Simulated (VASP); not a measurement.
# K16Cl15 (a cell with a defect) in VASP: single point with PBE

Aim: the single point of K16Cl15 (a cell with a defect) with PBE.

All numbers are computed with VASP 6.6.1; they aren't measurements. Logs are shortened: lines on timing, memory, paths and dates and some standing lists are left out, and cuts for length are marked.

### 1 The cell of the first run

The cell holds a defect, 31 atoms: a = 10.900 Å, b = 10.900 Å, c = 10.900 Å, α = 109.47°, β = 109.47°, γ = 109.47°.

### 2 Single point, PBE

Contents of INCAR:

```
SYSTEM = K16Cl15
PREC = Accurate
ENCUT = 520
EDIFF = 1E-6
ISMEAR = 0
SIGMA = 0.01
LREAL = Auto
LASPH = .True.
NELM = 100
ALGO = Normal
ISIF = 2
LWAVE = .False.
LCHARG = .True.
GGA = PE
LELF = .True.
LVHAR = .True.
NBANDS = 146
NELECT = 248.0
LUSENCCL = .False.
```

Contents of KPOINTS:

```
Automatic mesh
0
Gamma
  2 2 2
  0 0 0
```

Contents of POSCAR:

```
K16Cl15
1.0
   -6.2929400000      6.2929400000      6.2929400000
    6.2929400000     -6.2929400000      6.2929400000
    6.2929400000      6.2929400000     -6.2929400000
K Cl
16 15
Direct
    0.0000000000      0.0000000000      0.0000000000
    0.2366143611      0.2366143611      0.5000000000
    0.5000000000      0.5000000000      0.0000000000
    0.7633856389      0.7633856389      0.5000000000
    0.2366143611      0.5000000000      0.2366143611
    0.5000000000      0.7633856389      0.7633856389
    0.7500000000      0.0000000000      0.2500000000
    0.0000000000      0.2500000000      0.7500000000
    0.5000000000      0.0000000000      0.5000000000
    0.7500000000      0.2500000000      0.0000000000
    0.0000000000      0.5000000000      0.5000000000
    0.2500000000      0.7500000000      0.0000000000
    0.7633856389      0.5000000000      0.7633856389
    0.0000000000      0.7500000000      0.2500000000
    0.2500000000      0.0000000000      0.7500000000
    0.5000000000      0.2366143611      0.2366143611
    0.7464252842      0.7464252842     -0.0071494317
    0.0000000000      0.0000000000      0.5000000000
    0.2535747158      0.2535747158      0.0071494317
    0.7464252842     -0.0071494317      0.7464252842
    0.0071494317      0.2535747158      0.2535747158
    0.2535747158      0.5000000000      0.7464252842
    0.5000000000      0.7464252842      0.2535747158
    0.0000000000      0.5000000000      0.0000000000
    0.2535747158      0.7464252842      0.5000000000
    0.5000000000      0.0000000000      0.0000000000
    0.7464252842      0.2535747158      0.5000000000
    0.2535747158      0.0071494317      0.2535747158
    0.5000000000      0.2535747158      0.7464252842
    0.7464252842      0.5000000000      0.2535747158
   -0.0071494317      0.7464252842      0.7464252842
```

Potentials or basis: VASP PAW PBE potentials, release 64 (K_sv, Cl).

The run is started by

```sh
$ cat potpaw_PBE.64/K_sv/POTCAR potpaw_PBE.64/Cl/POTCAR > POTCAR
$ mpirun -np 1 vasp_std > vasp.out
```

OUTCAR:

```text
SYSTEM = K16Cl15
   PREC = Accurate
   ENCUT = 520
   EDIFF = 1E-6
   ISMEAR = 0
   LREAL = Auto
   LASPH = .True.
   NELM = 100
   ISIF = 2
   GGA = PE
   NELECT = 248.0

 ion  position               nearest neighbor table
   1  0.000  0.000  0.000-  17 3.15  19 3.15  20 3.15  21 3.15  28 3.15  31 3.15
   2  0.237  0.237  0.500-  18 2.98  21 3.11  28 3.11  22 3.11  29 3.11
   3  0.500  0.500  0.000-  22 3.15  23 3.15  29 3.15  30 3.15  17 3.15  19 3.15
   4  0.763  0.763  0.500-  18 2.98  20 3.11  31 3.11  30 3.11  23 3.11
   5  0.237  0.500  0.237-  24 2.98  21 3.11  19 3.11  23 3.11  25 3.11
   6  0.500  0.763  0.763-  26 2.98  20 3.11  17 3.11  25 3.11  22 3.11
   7  0.750  0.000  0.250-  18 3.15  26 3.15  27 3.19  23 3.19  21 3.19  17 3.19
   8  0.000  0.250  0.750-  18 3.15  24 3.15  27 3.19  22 3.19  20 3.19  19 3.19
   9  0.500  0.000  0.500-  23 3.15  25 3.15  27 3.15  29 3.15  28 3.15  20 3.15
  10  0.750  0.250  0.000-  24 3.15  26 3.15  29 3.19  30 3.19  20 3.19  21 3.19
  11  0.000  0.500  0.500-  22 3.15  25 3.15  27 3.15  30 3.15  21 3.15  31 3.15
  12  0.250  0.750  0.000-  24 3.15  26 3.15  22 3.19  23 3.19  28 3.19  31 3.19
  13  0.763  0.500  0.763-  24 2.98  17 3.11  31 3.11  29 3.11  27 3.11
  14  0.000  0.750  0.250-  18 3.15  24 3.15  25 3.19  30 3.19  28 3.19  17 3.19
  15  0.250  0.000  0.750-  18 3.15  26 3.15  25 3.19  29 3.19  19 3.19  31 3.19
  16  0.500  0.237  0.237-  26 2.98  19 3.11  28 3.11  27 3.11  30 3.11
  17  0.746  0.746  0.993-   6 3.11  13 3.11   1 3.15   3 3.15   7 3.19  14 3.19
  18  0.000  0.000  0.500-   2 2.98   4 2.98   7 3.15   8 3.15  14 3.15  15 3.15
  19  0.254  0.254  0.007-   5 3.11  16 3.11   1 3.15   3 3.15  15 3.19   8 3.19
  20  0.746  0.993  0.746-   4 3.11   6 3.11   1 3.15   9 3.15   8 3.19  10 3.19
  21  0.007  0.254  0.254-   2 3.11   5 3.11   1 3.15  11 3.15  10 3.19   7 3.19
  22  0.254  0.500  0.746-   2 3.11   6 3.11   3 3.15  11 3.15  12 3.19   8 3.19
  23  0.500  0.746  0.254-   4 3.11   5 3.11   3 3.15   9 3.15  12 3.19   7 3.19
  24  0.000  0.500  0.000-   5 2.98  13 2.98  10 3.15  12 3.15   8 3.15  14 3.15
  25  0.254  0.746  0.500-   5 3.11   6 3.11   9 3.15  11 3.15  14 3.19  15 3.19
  26  0.500  0.000  0.000-   6 2.98  16 2.98  10 3.15  12 3.15  15 3.15   7 3.15
  27  0.746  0.254  0.500-  13 3.11  16 3.11   9 3.15  11 3.15   7 3.19   8 3.19
  28  0.254  0.007  0.254-   2 3.11  16 3.11   1 3.15   9 3.15  14 3.19  12 3.19
  29  0.500  0.254  0.746-   2 3.11  13 3.11   9 3.15   3 3.15  10 3.19  15 3.19
  30  0.746  0.500  0.254-   4 3.11  16 3.11  11 3.15   3 3.15  10 3.19  14 3.19
  31  0.993  0.746  0.746-   4 3.11  13 3.11   1 3.15  11 3.15  12 3.19  15 3.19

  LATTYP: Found a body centered cubic cell.
 ALAT       =    12.5858800000

  Lattice vectors:

 A1 = (  -6.2929400000,   6.2929400000,   6.2929400000)
 A2 = (   6.2929400000,  -6.2929400000,   6.2929400000)
 A3 = (   6.2929400000,   6.2929400000,  -6.2929400000)

Analysis of symmetry for initial positions (statically):
=====================================================================
 Subroutine PRICEL returns:
 Original cell was already a primitive cell.

 Routine SETGRP: Setting up the symmetry group for a
 body centered cubic supercell.

 Subroutine GETGRP returns: Found 48 space group operations
 (whereof 12 operations were pure point group operations)
 out of a pool of 48 trial point group operations.

The static configuration has the point symmetry D_3d.
 The point group associated with its full space group is O_h .

Analysis of symmetry for dynamics (positions and initial velocities):
=====================================================================
 Subroutine PRICEL returns:
 Original cell was already a primitive cell.

 Routine SETGRP: Setting up the symmetry group for a
 body centered cubic supercell.

 Subroutine GETGRP returns: Found 48 space group operations
 (whereof 12 operations were pure point group operations)
 out of a pool of 48 trial point group operations.

The dynamic configuration has the point symmetry D_3d.
 The point group associated with its full space group is O_h .

 Subroutine INISYM returns: Found 48 space group operations
 (whereof 12 operations are pure point group operations),
 and found     1 'primitive' translations

----------------------------------------------------------------------------------------

                                     Primitive cell

  volume of cell :     996.8292

  direct lattice vectors                    reciprocal lattice vectors
    -6.292940000  6.292940000  6.292940000     0.000000000  0.079454118  0.079454118
     6.292940000 -6.292940000  6.292940000     0.079454118  0.000000000  0.079454118
[... 75 lines left out ...]

Automatic generation of k-mesh.
 Grid dimensions read from file:
 generate k-points for:    2    2    2

 Generating k-lattice:

  Cartesian coordinates                     Fractional coordinates (reciprocal lattice)
     0.000000000  0.039727059  0.039727059     0.500000000  0.000000000  0.000000000
     0.039727059  0.000000000  0.039727059     0.000000000  0.500000000  0.000000000
     0.039727059  0.039727059  0.000000000     0.000000000  0.000000000  0.500000000

  Length of vectors
     0.056182546  0.056182546  0.056182546

  Shift w.r.t. Gamma in fractional coordinates (k-lattice)
     0.000000000  0.000000000  0.000000000

 Subroutine IBZKPT returns following result:
 ===========================================

 Found      3 irreducible k-points:

 Following reciprocal coordinates:
            Coordinates               Weight
  0.000000  0.000000  0.000000      1.000000
  0.500000  0.000000  0.000000      6.000000
  0.500000  0.500000  0.500000      1.000000
   k-points           NKPTS =      3   k-points in BZ     NKDIM =      3   number of bands    NBANDS=    146
   number of dos      NEDOS =    301   number of ions     NIONS =     31
   total plane-waves  NPLWV = 592704
   dimension x,y,z NGX =    84 NGY =   84 NGZ =   84
   dimension x,y,z NGXF=   168 NGYF=  168 NGZF=  168
   ions per type =              16  15
   NGX,Y,Z   is equivalent  to a cutoff of  12.81, 12.81, 12.81 a.u.
   NGXF,Y,Z  is equivalent  to a cutoff of  25.62, 25.62, 25.62 a.u.
 SYSTEM =  K16Cl15
   PREC   = accura    normal or accurate (medium, high low for compatibility)
   ISTART =      0    job   : 0-new  1-cont  2-samecut
   ICHARG =      2    charge: 1-file 2-atom 10-const
   ISPIN  =      1    spin polarized calculation?
   LNONCOLLINEAR =      F non collinear calculations
   LSORBIT =      F    spin-orbit coupling
   LASPH  =      T    aspherical Exc in radial PAW
   ENCUT  =  520.0 eV  38.22 Ry    6.18 a.u.  20.27 20.27 20.27*2*pi/ulx,y,z
   NELM   =    100;   NELMIN=  2; NELMDL= -5     # of ELM steps
   EDIFF  = 0.1E-05   stopping-criterion for ELM
   LREAL  =      T    real-space projection
   EDIFFG = 0.1E-04   stopping-criterion for IOM
   NSW    =      0    number of steps for IOM
   IBRION =     -1    ionic relax: 0-MD 1-quasi-New 2-CG
   NFREE  =      0    steps in history (QN), initial steepest desc. (CG)
   ISIF   =      2    stress and relaxation
   ISYM   =      2    0-nonsym 1-usesym 2-fastsym
   POTIM  = 0.5000    time-step for ionic-motion
   TEBEG  =    0.0;   TEEND  =   0.0 temperature during run
   PSTRESS=    0.0 pullay stress
   NELECT =     248.0000    total number of electrons
   NUPDOWN=      -1.0000    fix difference up-down
   EMIN   =  10.00;   EMAX   =-10.00  energy-range for DOS
   EFERMI =   0.00;   METHOD = LEGACY
   ISMEAR =     0;   SIGMA  =   0.01  broadening in eV -4-tet -1-fermi 0-gaus
   EFERMI_NEDOS =   21; number of points for ismear=-14 and -15
   IALGO  =     38    algorithm
   IMIX   =      4    mixing-type and parameters
     AMIX     =   0.40;   BMIX     =  1.00
     AMIX_MAG =   1.60;   BMIX_MAG =  1.00
  volume/ion in A,a.u.               =      32.16       217.00
  Fermi-wavevector in a.u.,A,eV,Ry     =   1.029639  1.945736 14.424315  1.060157
  Thomas-Fermi vector in A             =   2.163697
   LORBIT       =      0    0 simple, 1 ext, 2 COOP (PROOUT), +10 PAW based schemes
   GGA     = PE    functional components
   LHFCALC =     F    Hartree Fock is set to
   AEXX    =    0.0000 exact exchange contribution
   IVDW    =     0    specifies the selected vdW correction
   LEPSILON=     F    determine dielectric tensor
   LRPA    =     F    only Hartree local field effects (RPA)
 non-spin polarized calculation
 Gauss-broadening in eV      SIGMA  =   0.01
  energy-cutoff  :      520.00
  volume of cell :      996.83
 maximum number of plane-waves:     26866
 NGX is ok and might be reduce to    84
   NGX = 41   NGY = 41   NGZ = 41

 number of electron     247.9999981 magnetization

 Free energy of the ion-electron system (eV)
  ---------------------------------------------------
  ext. energy  EPLUGINS =         0.00000000
  ---------------------------------------------------
  free energy    TOTEN  =      -104.98605015 eV

  energy without entropy =     -104.98605015  energy(sigma->0) =     -104.98605015

 E-fermi :  -1.8421     XC(G=0):  -7.3377

 val. band max:       -1.9133181086   @ k =   0.0000   0.0000   0.0000
 cond. band min:       2.6563549416   @ k =   0.0000   0.0000   0.0000
 fundamental gap:      4.5696730502
 Fermi energy:        -1.8421009008

 k-point     1 :       0.0000    0.0000    0.0000
  band No.  band energies     occupation
      1     -29.2829      2.00000
      2     -29.2808      2.00000
      3     -29.2808      2.00000
      4     -29.2808      2.00000
      5     -29.2801      2.00000
      6     -29.2801      2.00000
[... 406 lines left out ...]
    135       5.3694      0.00000
    136       5.4180      0.00000
 [bands above 136 left out]

------------------------ aborting loop because EDIFF is reached ----------------------------------------

  FORCE on cell =-STRESS in cart. coord.  units (eV):
  Direction    XX          YY          ZZ          XY          YZ          ZX
  --------------------------------------------------------------------------------------
  -------------------------------------------------------------------------------------
  Total        1.0572599      1.0572599      1.0572599      0.0000000     -0.0000000      0.0000000
  in kB        1.6993059      1.6993059      1.6993059      0.0000000     -0.0000000      0.0000000
  external PRESSURE =       1.6993059 kB  Pullay stress =       0.0000000 kB

 VOLUME and BASIS-vectors are now :
 -----------------------------------------------------------------------------
  energy-cutoff  :      520.00
  volume of cell :      996.83
      direct lattice vectors                 reciprocal lattice vectors
    -6.292940000  6.292940000  6.292940000     0.000000000  0.079454118  0.079454118
     6.292940000 -6.292940000  6.292940000     0.079454118  0.000000000  0.079454118
     6.292940000  6.292940000 -6.292940000     0.079454118  0.079454118  0.000000000

 POSITION                                       TOTAL-FORCE (eV/Angst)
 -----------------------------------------------------------------------------------
      0.00000      0.00000      0.00000         0.000000      0.000000     -0.000000
      3.14647      3.14647     -0.16847         0.000000      0.000000      0.004768
      0.00000      0.00000      6.29294         0.000000      0.000000     -0.000000
      3.14647      3.14647      6.46141         0.000000      0.000000     -0.004768
      3.14647     -0.16847      3.14647         0.000000      0.004768     -0.000000
      6.46141      3.14647      3.14647        -0.004768      0.000000     -0.000000
[... 23 lines left out ...]
      0.04499      3.14647      6.24795         0.007227      0.000000     -0.007227
      3.14647      6.24795      6.24795        -0.000000     -0.007227     -0.007227
 -----------------------------------------------------------------------------------
    total drift:                               -0.000011      0.000010      0.000001

  FREE ENERGIE OF THE ION-ELECTRON SYSTEM (eV)
  ---------------------------------------------------
  free  energy   TOTEN  =      -104.9860501526 eV

  energy  without entropy=     -104.9860501526  energy(sigma->0) =     -104.98605015
```

It took 1.8 min on 1 × NVIDIA H100 80GB with 1 thread of AMD EPYC 7R13 (Zen 3), shared host; peak memory 1.9 GiB.

Results:

| Item | Value |
| --- | --- |
| Free energy | -104.9861 eV |
| Largest force | 0.010 eV/Å |

Forces on the atoms (eV/Å):
```
K    0.000  0.000  0.000
K    0.000  0.000  0.005
K    0.000  0.000  0.000
K    0.000  0.000 -0.005
K    0.000  0.005  0.000
K   -0.005  0.000  0.000
K    0.000  0.000  0.000
K    0.000  0.000  0.000
K    0.000  0.000  0.000
K    0.000  0.000  0.000
K    0.000  0.000  0.000
K    0.000  0.000  0.000
K    0.000 -0.005  0.000
K    0.000  0.000  0.000
K    0.000  0.000  0.000
K    0.005  0.000  0.000
Cl  -0.007 -0.007  0.000
Cl   0.000  0.000  0.000
Cl   0.007  0.007  0.000
Cl  -0.007  0.000 -0.007
Cl   0.000  0.007  0.007
Cl  -0.007  0.000  0.007
Cl   0.000  0.007 -0.007
Cl   0.000  0.000  0.000
Cl  -0.007  0.007  0.000
Cl   0.000  0.000  0.000
Cl   0.007 -0.007  0.000
Cl   0.007  0.000  0.007
Cl   0.000 -0.007  0.007
Cl   0.007  0.000 -0.007
Cl   0.000 -0.007 -0.007
```

Levels at points of the mesh, in eV from the Fermi level:
```
           k point  band 122  band 123  band 124  band 125  band 126  band 127
(0.00, 0.00, 0.00)     -0.07     -0.07     -0.07      4.50      5.88      6.50
(0.50, 0.00, 0.00)     -0.19     -0.16     -0.14      4.81      5.84      6.44
(0.50, 0.50, 0.50)     -0.13     -0.13     -0.13      4.82      6.33      6.33
```

Caveat: the cell carries a net charge on a neutralising background, which shifts energy and pressure; the cell is charged against a uniform background, so pressure and absolute levels hang on convention.
